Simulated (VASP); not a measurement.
Calculation: PBEsol GGA, VASP's PBE PAW potentials (set 64) (plane waves; VASP).

VASP ran on this input.

File POSCAR:
```
InTe
1
   -0.0000000000     3.0821531440     3.0821531440
    3.0821531440     0.0000000000     3.0821531440
    3.0821531440     3.0821531440     0.0000000000
In Te
1 1
Direct
  0.0000000000   0.0000000000   0.0000000000
  0.5000000000   0.5000000000   0.5000000000
```

**INCAR**
```
SYSTEM = InTe
PREC = Accurate
ENCUT = 400
EDIFF = 1E-6
NELM = 100
ALGO = Normal
LREAL = .FALSE.
LASPH = .TRUE.
ISMEAR = 1
SIGMA = 0.1
GGA = PS
LMAXMIX = 4
LWAVE = .FALSE.
LCHARG = .FALSE.
IBRION = 2
ISIF = 3
NSW = 60
EDIFFG = -0.01
```

File KPOINTS:
```
Regular mesh
0
gamma
9 9 9
```

POTCAR, in this order: In_d Te (PBE.64 set). Program: vasp_std.

Problem. What will the output report for the number of irreducible k-points (NKPTS), number of bands (NBANDS), largest plane-wave count, number of space-group operations, FFT grid (NGX, NGY, NGZ)?

Solution. 
The number of irreducible k-points (NKPTS) is 35. The number of bands (NBANDS) is 13 and the largest plane-wave count is 1075. The number of space-group operations is 48 and the FFT grid (NGX, NGY, NGZ) is 28 × 28 × 28.

The structure comes from a computed database's InTe entry (Fm-3m); how it stands against other phases isn't given here. This run relaxes it. Symmetry was kept, so distortions that lower it aren't found. The start is the result of an earlier pass. The electron count is odd and the run is not spin-polarised, which forces a metal.
